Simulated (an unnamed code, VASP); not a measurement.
# NbN (NbN strained to the junction's net) in two plane-wave programs

Wanted: the spread between two codes on one cell, functional and k mesh. The cell is generated by rule, not measured, and may not be a known phase. The structure shown is the end of the unnamed-code relaxation below.

Calculated with the unnamed code; plane waves, with VASP 6.6.1 beside it; PBE.

## Step 1: Starting point

The structure is trigonal, space group R-3m (No. 166). Conventional cell: a = 3.130 Å, b = 3.130 Å, c = 7.644 Å, α = 90.00°, β = 90.00°, γ = 120.00°. Nearest to Nb lie 6 N at 2.21 Å. Nearest to N lie 6 Nb at 2.21 Å. Farther neighbours and most contacts between anions are not listed.

As a file:

```cif
data_structure
_symmetry_space_group_name_H-M 'R-3m:H'
_symmetry_Int_Tables_number 166
_cell_length_a 3.1300
_cell_length_b 3.1300
_cell_length_c 7.6442
_cell_angle_alpha 90.000
_cell_angle_beta 90.000
_cell_angle_gamma 120.000
_cell_volume 64.86
loop_
_atom_site_label
_atom_site_type_symbol
_atom_site_symmetry_multiplicity
_atom_site_Wyckoff_symbol
_atom_site_fract_x
_atom_site_fract_y
_atom_site_fract_z
_atom_site_occupancy
Nb1 Nb 3 a 0.00000 0.00000 0.00000 1
N1 N 3 b 0.33333 0.66667 0.16667 1
```

## Step 2: unnamed code: relaxation, PBE

The unnamed code runs on its default PAW (the set named soft_2) files.

This run makes the geometry at which the two programs are then compared.

File input.yaml:

```yaml
crystal:
  lattice:
    - [3.13, 0.0, 0.0]
    - [-1.565, 2.7106595138, 0.0]
    - [0.0, 0.0, 7.6477977416]
  atoms:
    - { symbol: Nb, position: [0.0, 0.0, 0.0] }
    - { symbol: "N", position: [0.3333333333, 0.6666666667, 0.1666666667] }
    - { symbol: Nb, position: [0.6666666667, 0.3333333333, 0.3333333333] }
    - { symbol: "N", position: [0.0, 0.0, 0.5] }
    - { symbol: Nb, position: [0.3333333333, 0.6666666667, 0.6666666667] }
    - { symbol: "N", position: [0.6666666667, 0.3333333333, 0.8333333333] }
kpoints:
  mp_grid: { grid: [12, 12, 4] }
scf:
  occupations: { method: fermi_dirac, width: 0.1 }
  max_iter: 150
hamiltonian:
  xc: pbe
relax:
  f_tol: 0.01
  max_steps: 40
  cell: { fix: [a, b, angles] }
```

Command:

```
> dft run input.yaml --threads 4 --pin off --max-ram 12288MiB --backend cpu --events-out ev --progress --plain --runs-dir out
```

Numbers of over 12 decimals in the logs are rounded to 6 here.

The program printed:

```text
Engine: dft, aarch64-unknown-linux-gnu
Pseudopotentials: kind: paw
Pseudopotential: Nb, paw, valence charge 13, recommended cutoff 420 eV (normal), Nb.paw
Pseudopotential: N, paw, valence charge 5, recommended cutoff 420 eV (normal), N.paw
Functional definition: PBE
  parameter kappa = 0.804
  parameter beta = 0.066725
  exchange = pbe_x(kappa = kappa, mu = beta*pi^2/3)
  correlation = pbe_c(beta = beta)
Crystal: 6 atoms, lattice volume = 64.887 Å³
Basis set: ecut = 420 eV, 1249 PW (Γ), exchange–correlation on 48×48×108 points (8 copies of the dense FFT grid, shifted against one another)
Bands: 33, of which v1, the nominal top of the filled ones, is band 27 counted from 1 (26 counted from 0)
Symmetry: 36 space group operations
Space group: R-3m (ITA 166), of the structure as read, at distance tolerance 4.0e-5 Å
k-points: 69 of 576
Non-local potential: Nb, projectors of the file, l = 0: 3, l = 1: 2, l = 2: 2, l = 3: 1
Non-local potential: N, projectors of the file, l = 0: 2, l = 1: 2, l = 2: 1
PAW form: soft (Blöchl's): semilocal exchange-correlation on the pseudo side does not see the compensation charge
PAW one-centre angular grid: Nb, 590 points (default); XC on 64 Gauss nodes
PAW one-centre angular grid: N, 110 points (default); XC on 64 Gauss nodes
Initial density: superposition of atomic densities (neutral atoms: chi_scale 0, normalization atom), corrected by the library's trained network
Initial wavefunctions: pseudopotential atomic-orbital guess
Functional: x = pbe(κ = 0.804, μ = 0.219515), c = pbe(β = 0.066725)
SCF iter   1: F=—  HF=-14814.680452 eV  |F-HF|=—  |Δ(HF+E_count)|=         —  Δρ=1.97e-3  dr2=9.67e-4  ethr=1.77e-3  ⟨swp⟩=5.2  Hψ=19966  notcnv=0  defer=13
automatic band count: the SCF goes on with 39 bands, as 33 were too few: the levels above may hold too much charge
preconditioner: auto → Kerker (q_TF=auto, 2.646 Å⁻¹)  [metal: Δε(μ)=0.006 eV  Ē_g=9.983 eV  σ=0.100 eV  W_gap=0.02  n_scr=24 (ndim 8)  ℏωp=25.2 eV  f_vac=0.000  D(μ)=2.91/eV (n_scr^D=36)]
SCF iter   2: F=—  HF=-14814.680029 eV  |F-HF|=—  |Δ(HF+E_count)|=   4.23e-4  Δρ=1.25e-3  dr2=5.12e-4  ethr=1.79e-6  ⟨swp⟩=2.0  Hψ=4656  notcnv=0  defer=12
SCF iter   3: F=—  HF=-14814.680280 eV  |F-HF|=—  |Δ(HF+E_count)|=   2.51e-4  Δρ=2.66e-4  dr2=4.11e-5  ethr=9.48e-7  ⟨swp⟩=2.0  Hψ=3483  notcnv=0  defer=12
SCF iter   4: F=—  HF=-14814.680310 eV  |F-HF|=—  |Δ(HF+E_count)|=   3.03e-5  Δρ=1.14e-4  dr2=8.04e-6  ethr=7.61e-8  ⟨swp⟩=2.0  Hψ=2964  notcnv=0  defer=12
SCF iter   5: F=—  HF=-14814.680310 eV  |F-HF|=—  |Δ(HF+E_count)|=   3.26e-7  Δρ=1.50e-5  dr2=1.04e-7  ethr=1.49e-8  ⟨swp⟩=2.0  Hψ=3347  notcnv=0  defer=12
SCF iter   6: F=-14814.680310 eV  HF=-14814.680310 eV  |F-HF|=6.51e-10  |Δ(HF+E_count)|=   2.88e-8  Δρ=2.23e-6  dr2=1.64e-9  ethr=1.85e-10  ⟨swp⟩=4.0  Hψ=7257  notcnv=0
SCF 1 converged in 6 iterations: F = -14814.680310 eV  dr2 = 1.64e-9
  greatest PAW one-centre occupation: 0.998 electrons in one spin orbital (limit 2), on the Nb atom at site 4 (counted from 0), in its partial waves of l = 0
relax step   1: F+E_penalty+E_count = -14814.68030978 eV  Δ(F+E_penalty+E_count) = +0.000e0 eV  max|allowed force component| = 4.157e-27 eV/Å  Δτ_max = 0.0000 Å  P = -0.164 GPa  Ω = 64.887 Å³  fix = [a, b, alpha, beta, gamma]  reactions: a -0.145, b -0.145 GPa  (6 SCF iters, dr2 threshold 1.00e-7 eV, accepted)
[...]
relax step   2: F+E_penalty+E_count = -14814.68043996 eV  Δ(F+E_penalty+E_count) = -1.302e-4 eV  max|allowed force component| = 4.354e-27 eV/Å  Δτ_max = 0.0000 Å  P = +0.042 GPa  Ω = 64.843 Å³  energy of the carried Pulay correction = +1.144e-4 eV  fix = [a, b, alpha, beta, gamma]  reactions: a +0.020, b +0.020 GPa  (6 SCF iters, dr2 threshold 1.03e-7 eV, accepted)
[...]
relax step   3: F+E_penalty+E_count = -14814.68040922 eV  Δ(F+E_penalty+E_count) = +3.074e-5 eV  max|allowed force component| = 1.712e-27 eV/Å  Δτ_max = 0.0000 Å  P = -0.020 GPa  Ω = 64.856 Å³  energy of the carried Pulay correction = +8.020e-5 eV  fix = [a, b, alpha, beta, gamma]  reactions: a -0.029, b -0.029 GPa  (6 SCF iters, dr2 threshold 1.87e-8 eV, accepted)
[...]
relax step   4: F+E_penalty+E_count = -14814.68033554 eV  Δ(F+E_penalty+E_count) = +7.368e-5 eV  max|allowed force component| = 8.162e-28 eV/Å  Δτ_max = 0.0000 Å  P = -0.021 GPa  Ω = 64.856 Å³  fix = [a, b, alpha, beta, gamma]  reactions: a -0.030, b -0.030 GPa  stress off target by 3.31e-3 GPa on what of the cell is left free  SCF on the basis re-selected at this cell (its energy is not comparable with the rows above)  (7 SCF iters)
basis re-selected at this cell: Δ(F+E_penalty+E_count) = +7.368e-5 eV, ΔP = -0.002 GPa vs the last step (what re-selecting the basis moved, of the pressure what is left beyond the Pulay correction that the steps carried, after the strain that the cell walked since its last selection, with what the two solves' SCF thresholds leave and, on support functions, any second-order correction that the steps lacked; it is no m [...]
SCF converged after 7 iterations
Free energy (F): -14814.680336 eV
Harris-Foulkes:  -14814.680336 eV  (|F-HF|=3.64e-12)
Internal energy: -14814.583946 eV  (E = F + TS)
E sigma→0 (E₀):  -14814.632141 eV
Entropy (-TS):   -0.096390 eV (-16.065 meV/atom)
Fermi energy:    20.144103 eV
--- Per-component energies (eV) ---
  E_band       = -51.142545
  E_kinetic    = 1582.405656
  E_local      = -2207.629701  (includes V_loc(G=0)·N_el)
  E_nonlocal   = 491.180708
  E_hartree    = 666.658155
  E_xc         = -710.771010
  E_vxc        = -873.600944  (∫ρ·V_xc dr)
  E_paw        = -9599.965626  (= ΣΔE_a)
  E_vpaw       = -376.814837  (= ΣTr[D̂ρ^β])
  E_aug_tail   = 0.000261  (compensation charges beyond the density's cutoff)
  E_ewald      = -5036.462389
  E_smearing   = -0.096390  (= −TS)
  E_closure    = 0.000000  (closes the sum)
  Σ components = -14814.680336   (vs F -14814.680336, Δ=0.00e0)
--- Forces (eV/Å), atoms counted from 1 ---
  atom   1  Nb     0.00000000     0.00000000     0.00000000
  atom   2  N      0.00000000     0.00000000     0.00000000
  atom   3  Nb     0.00000000     0.00000000    -0.00000000
  atom   4  N     -0.00000000     0.00000000     0.00000000
  atom   5  Nb     0.00000000     0.00000000     0.00000000
  atom   6  N     -0.00000000    -0.00000000    -0.00000000
  max |Σ_I F_I| component: 3.30e-28 eV/Å
--- Stress (GPa, compression-positive) ---
       -0.030466       0.000000       0.000000
       -0.000000      -0.030466      -0.000000
        0.000000      -0.000000      -0.003309
  P = ⅓ Tr σ = -0.0214 GPa (-0.214 kbar)
--- Relaxed structure (3 steps of the walk, 3 accepted, 1 SCFs on fresh bases) ---
  F+E_penalty+E_count = -14814.68033554 eV   max|allowed force component| = 8.162e-28 eV/Å   (the final SCF, on the basis selected at the relaxed cell)
  cell:  # Å, volume = 64.8563 Å³
    - [3.130000, 0, 0]
    - [-1.565000, 2.710660, 0]
    - [0, 0, 7.644216]
  atoms:
    - { symbol: Nb, position: [0, 0, 0] }
    - { symbol: N, position: [0.333333, 0.666667, 0.166667] }
    - { symbol: Nb, position: [0.666667, 0.333333, 0.333333] }
    - { symbol: N, position: [0, 0, 0.500000] }
    - { symbol: Nb, position: [0.333333, 0.666667, 0.666667] }
    - { symbol: N, position: [0.666667, 0.333333, 0.833333] }
```

Wall time 6.1 s (4 threads of Arm Neoverse V2, shared host); peak memory 0.46 GiB.

## Step 3: VASP: single point, PBE

The same cell, functional, mesh and smearing now go to VASP, with its own data sets.

Lines of VASP's logs that name or quote its potential files are left out.

File INCAR:

```
PREC = Accurate ; ENCUT = 520
EDIFF = 1E-6 ; ISMEAR = -1
SIGMA = 0.1 ; LREAL = False
LASPH = True ; NELM = 80
ALGO = Normal ; ISIF = 2
LWAVE = False ; LCHARG = True
GGA = PE ; LELF = True
LVHAR = True ; NBANDS = 36
```

File POSCAR:

```
NbN
1.0
    3.1300000000      0.0000000000      0.0000000000
   -1.5650000000      2.7106595138      0.0000000000
    0.0000000000      0.0000000000      7.6442156267
Nb N
3 3
Direct
    0.0000000000      0.0000000000      0.0000000000
    0.6666666667      0.3333333333      0.3333333333
    0.3333333333      0.6666666667      0.6666666667
    0.3333333333      0.6666666667      0.1666666667
    0.0000000000      0.0000000000      0.5000000000
    0.6666666667      0.3333333333      0.8333333333
```

File KPOINTS:

```
Automatic mesh
0
Gamma
  12 12 4
```

The projector-augmented-wave data sets are Nb_sv and N (PBE family, release 64).

Command:

```
> mpirun -np 1 vasp_std > vasp.out
```

The program printed:

```text
[banner, memory and clock lines left out]
POSCAR found type information on POSCAR NbN
 POSCAR found :  2 types and       6 ions
 LDA part: xc-table for (Slater+PW92), standard interpolation
 POSCAR, INCAR and KPOINTS ok, starting setup
 FFT: planning ... GRIDC
 FFT: planning ... GRID_SOFT
 FFT: planning ... GRID
 WAVECAR not read
 entering main loop
N       E                     dE             d eps       ncg     rms          rms(c)
DAV:   1     0.654732220388E+03    0.65473E+03   -0.29905E+04  4968   0.159E+03
DAV:   2    -0.158763645577E+02   -0.67061E+03   -0.65370E+03  5892   0.632E+02
DAV:   3    -0.688547495539E+02   -0.52978E+02   -0.52000E+02  8568   0.146E+02
DAV:   4    -0.719403901773E+02   -0.30856E+01   -0.30636E+01  8536   0.281E+01
DAV:   5    -0.720399936819E+02   -0.99604E-01   -0.99109E-01  7980   0.539E+00    0.218E+01
DAV:   6    -0.619223761805E+02    0.10118E+02   -0.61221E+01  7592   0.415E+01    0.763E+00
DAV:   7    -0.616891689635E+02    0.23321E+00   -0.48058E+00  8936   0.121E+01    0.461E+00
DAV:   8    -0.616571268541E+02    0.32042E-01   -0.34671E-01  6752   0.342E+00    0.115E+00
DAV:   9    -0.616557075777E+02    0.14193E-02   -0.63180E-02  9572   0.171E+00    0.554E-01
DAV:  10    -0.616563339609E+02   -0.62638E-03   -0.91123E-03  7496   0.749E-01    0.205E-01
DAV:  11    -0.616561785102E+02    0.15545E-03   -0.15011E-03  7456   0.312E-01    0.726E-02
DAV:  12    -0.616561763198E+02    0.21904E-05   -0.52557E-05  8288   0.475E-02    0.321E-02
DAV:  13    -0.616561743424E+02    0.19774E-05   -0.44337E-06  6280   0.166E-02    0.525E-03
DAV:  14    -0.616561744388E+02   -0.96377E-07   -0.57053E-07  4256   0.689E-03
   1 F= -.61656174E+02 E0= -.61607952E+02  d E =-.964450E-01
```

Hardware: 1 MPI rank of an x86-64 processor (model not recorded), shared host.

From OUTCAR (step 3):

```text
 ion  position               nearest neighbor table
   1  0.000  0.000  0.000-   4 2.21   6 2.21   4 2.21   6 2.21   6 2.21   4 2.21
   2  0.667  0.333  0.333-   4 2.21   4 2.21   5 2.21   4 2.21   5 2.21   5 2.21
   3  0.333  0.667  0.667-   6 2.21   6 2.21   5 2.21   6 2.21   5 2.21   5 2.21
   4  0.333  0.667  0.167-   2 2.21   2 2.21   1 2.21   2 2.21   1 2.21   1 2.21
   5  0.000  0.000  0.500-   2 2.21   3 2.21   3 2.21   2 2.21   2 2.21   3 2.21
   6  0.667  0.333  0.833-   3 2.21   3 2.21   1 2.21   3 2.21   1 2.21   1 2.21

   3 primitive cells build up your supercell.

   3 primitive cells build up your supercell.

----------------------------------------------------------------------------------------

  volume of cell :      21.6188

  direct lattice vectors                    reciprocal lattice vectors
    -1.565000000 -0.903553171 -2.548071876    -0.319488818 -0.184456955 -0.130817869
    -0.000000000  1.807106343 -2.548071875    -0.000000000  0.368913910 -0.130817869
     1.565000000 -0.903553171 -2.548071875     0.319488818 -0.184456955 -0.130817869

 Following reciprocal coordinates:
            Coordinates               Weight
  0.000000  0.000000  0.000000      1.000000
  0.083333  0.000000  0.000000      6.000000
  0.166667  0.000000  0.000000      6.000000
  0.250000  0.000000  0.000000      6.000000
  0.333333  0.000000  0.000000      6.000000
  0.416667  0.000000  0.000000      6.000000
  0.500000  0.000000  0.000000      3.000000
  0.083333  0.083333  0.000000      6.000000
[...]
7     -18.9889      2.00000
      8     -18.9889      2.00000
      9     -18.9889      2.00000
     10     -18.5924      2.00000
     11     -18.5924      2.00000
     12     -18.5924      2.00000
     13      -2.2293      2.00000
     14      -2.2293      2.00000
     15      -2.2293      2.00000
     16       6.2827      2.00000
     17       6.2827      2.00000
     18       6.2827      2.00000
     19       7.5930      2.00000
     20       7.5930      2.00000
     21       7.5930      2.00000
     22       7.6816      2.00000
     23       7.6816      2.00000
     24       7.6816      2.00000
     25      13.0165      1.99709
     26      13.0165      1.99709
     27      13.0165      1.99709
     28      15.0925      0.00000
     29      15.0925      0.00000
     30      15.0925      0.00000
     31      15.3855      0.00000
     32      15.3855      0.00000
     33      15.3855      0.00000
     34      17.3423      0.00000
     35      17.3423      0.00000
     36      17.3423      0.00000

 k-point    20 :       0.0000    0.0000    0.2500
  band No.  band energies     occupation
      1     -42.7283      2.00000
      2     -42.6742      2.00000
      3     -42.6193      2.00000
      4     -19.3320      2.00000
      5     -18.9194      2.00000
      6     -18.4917      2.00000
      7     -18.4917      2.00000
      8     -18.4769      2.00000
      9     -18.4534      2.00000
     10     -18.4534      2.00000
     11     -18.4146      2.00000
     12     -18.4146      2.00000
     13      -3.6663      2.00000
     14      -2.6864      2.00000
     15      -1.5609      2.00000
     16       4.9932      2.00000
     17       6.8787      2.00000
     18       6.8787      2.00000
     19       6.9888      2.00000
     20       7.9619      2.00000
     21       7.9619      2.00000
     22       9.6663      2.00000
     23       9.8212      2.00000
     24       9.8212      2.00000
     25      11.9500      2.00000
     26      11.9500      2.00000
     27      12.1223      2.00000
     28      13.1906      1.98352
     29      13.2093      1.98018
     30      13.2093      1.98018
     31      14.2123      0.00876
     32      14.2123      0.00876
     33      14.8188      0.00002
     34      14.8188      0.00002
     35      14.9844      0.00000
     36      17.1948      0.00000

 k-point    21 :       0.0833    0.0000    0.2500
  band No.  band energies     occupation
      1     -42.7213      2.00000
      2     -42.6686      2.00000
      3     -42.6156      2.00000
      4     -19.3098      2.00000
      5     -18.9217      2.00000
      6     -18.5482      2.00000
      7     -18.5291      2.00000
      8     -18.4904      2.00000
      9     -18.4903      2.00000
     10     -18.4644      2.00000
     11     -18.4357      2.00000
     12     -18.4112      2.00000
     13      -3.5443      2.00000
     14      -2.6578      2.00000
     15      -1.6357      2.00000
     16       5.1078      2.00000
     17       6.7353      2.00000
     18       6.8563      2.00000
     19       7.0933      2.00000
     20       7.9478      2.00000
     21       8.2870      2.00000
     22       9.1038      2.00000
     23       9.3286      2.00000
     24       9.7368      2.00000
     25      11.9169      2.00000
     26      12.1915      2.00000
     27      12.2341      2.00000
     28      12.4842      1.99999
     29      13.8048      0.41117
     30      13.9087      0.16779
     31      14.1634      0.01425
     32      14.4779      0.00062
     33      14.5574      0.00028
     34      15.0374      0.00000
     35      15.3898      0.00000
     36      16.4035      0.00000

 k-point    22 :       0.0000    0.0833    0.2500
  band No.  band energies     occupation
      1     -42.7212      2.00000
      2     -42.6688      2.00000
      3     -42.6156      2.00000
      4     -19.3107      2.00000
      5     -18.9233      2.00000
      6     -18.5215      2.00000
      7     -18.5164      2.00000
      8     -18.5143      2.00000
      9     -18.5062      2.00000
     10     -18.4379      2.00000
     11     -18.4376      2.00000
     12     -18.4329      2.00000
     13      -3.5517      2.00000
     14      -2.6354      2.00000
     15      -1.6538      2.00000
     16       5.1381      2.00000
     17       6.8091      2.00000
     18       6.9001      2.00000
     19       7.0772      2.00000
     20       7.6935      2.00000
     21       8.2849      2.00000
     22       8.7533      2.00000
     23       9.8475      2.00000
     24       9.8535      2.00000
     25      11.3936      2.00000
     26      12.6129      1.99995
     27      12.6547      1.99992
     28      12.8770      1.99928
     29      13.0403      1.99631
     30      13.7668      0.54932
     31      13.9092      0.16701
     32      14.1203      0.02185
     33      14.9778      0.00000
     34      15.1300      0.00000
     35      15.4127      0.00000
     36      16.1597      0.00000

 [... further k-points ...]

------------------------ aborting loop because EDIFF is reached ----------------------------------------

  FORCE on cell =-STRESS in cart. coord.  units (eV):
  Direction    XX          YY          ZZ          XY          YZ          ZX
  --------------------------------------------------------------------------------------
  augment    66.34472    66.34475    66.33997     0.00003     0.00000    -0.00000
  -------------------------------------------------------------------------------------
  Total       -0.2351052     -0.2351052     -0.2233980      0.0000000      0.0000000      0.0000000
  in kB       -5.8079189     -5.8079189     -5.5187096      0.0000000      0.0000000      0.0000000
  external PRESSURE =      -5.7115158 kB  Pullay stress =       0.0000000 kB

 VOLUME and BASIS-vectors are now :
 -----------------------------------------------------------------------------
  energy-cutoff  :      520.00
  volume of cell :       64.86
      direct lattice vectors                 reciprocal lattice vectors
     3.130000000  0.000000000  0.000000000     0.319488818  0.184456955  0.000000000
    -1.565000000  2.710659514  0.000000000     0.000000000  0.368913910  0.000000000
     0.000000000  0.000000000  7.644215627     0.000000000  0.000000000  0.130817869

 POSITION                                       TOTAL-FORCE (eV/Angst)
 -----------------------------------------------------------------------------------
      0.00000      0.00000      0.00000         0.000000      0.000000     -0.000000
      1.56500      0.90355      2.54807        -0.000000     -0.000000      0.000000
     -0.00000      1.80711      5.09614         0.000000      0.000000     -0.000000
     -0.00000      1.80711      1.27404        -0.000000      0.000000     -0.000000
      0.00000      0.00000      3.82211         0.000000      0.000000     -0.000000
      1.56500      0.90355      6.37018        -0.000000     -0.000000      0.000000
 -----------------------------------------------------------------------------------
    total drift:                                0.000000      0.000000     -0.000000

  FREE ENERGIE OF THE ION-ELECTRON SYSTEM (eV)
  ---------------------------------------------------
  free  energy   TOTEN  =       -61.6561744388 eV

  energy  without entropy=      -61.5597294370  energy(sigma->0) =      -61.60795194

[... 2 further parts left out ...]
```

The run ends at a pressure of -0.57 GPa.

## Step 4: Comparison

Known differences besides the potentials themselves: the cutoff is 420 eV in the unnamed code and 520 eV in VASP; the unnamed code's pressure holds a Pulay correction, VASP's none. Total energies have different zeros and are not compared.

The two programs side by side:

```
      quantity  unnamed  VASP  difference
pressure (GPa)   -0.02  -0.57       +0.55
```

## Step 5: Results

| Property | Result |
| --- | --- |
| difference in pressure (single point, PBE) | 0.55 GPa |

**Reading.** The difference in pressure is 0.55 GPa (single point, PBE), within the 1 GPa picked in this series as the mark of a large difference. 1 further pair of this series is not shown here. Such differences can come from data sets, numerical settings and the points named under the comparisons, not from the functional's error against experiment.

[Lines on the potential files, build, host, timing and source positions are cut from VASP's logs without a mark.]

[Logs are printed without paths, hosts, clocks, repeated set-up lines and the standing remarks that a program may print on its own settings, such as how far it seeks lower states.]

[Hosts, paths, dates, database ids (printed as entryN), source tags and the programs' standing remarks are cut or masked in the printed files.]

[VASP runs that did not converge can be left out without a line of their own.]
